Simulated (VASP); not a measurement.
# Correction: 15 tests in VASP, dipole of a molecule

In 15 series on 15 materials only this choice changed; each option is compared with the first row's run of the same material. Wanted: dipole moment within 0.02 D; HOMO under the vacuum level within 0.05 eV; forces within 0.02 eV/Å.

| Correction | Runs | Within half of the tolerance | Further off | No result | Median time against the first row |
|---|---|---|---|---|---|
| IDIPOL 4 with LDIPOL | 15 | 15 | 0 | 0 | 1 |
| IDIPOL 4 alone | 15 | 1 | 14 | 0 | 0.95 |
| IDIPOL 4, no DIPOL | 15 | 0 | 3 | 12 | – |

Times are compared on one kind of processor with the same number of cores, for runs of at least five seconds.

«IDIPOL 4, no DIPOL» is the riskiest: 15 of its 15 runs are further off or give no result. A miss can also stem from a series' other settings, which are as loose as its accuracy allows.

Materials: AgCl, CH₂IBr, CsI, C₂H₂S, GeSe, H₂O, KF, LiH, PF₃, ScHCl₂O, SiH₂Cl₂, SiH₃Cl, SiICl₃, SiI₂F₂, TlBr.

Run times: 15 timed runs behind this (inputs of 2 to 5 atoms) took 8.8 to 86 min of wall time each (median 25 min), on 4 MPI ranks of various AMD EPYC and Intel Xeon processors. Launch command: `mpirun -np 4 vasp_gam > vasp.out`. The hosts were shared, so the times are rough.
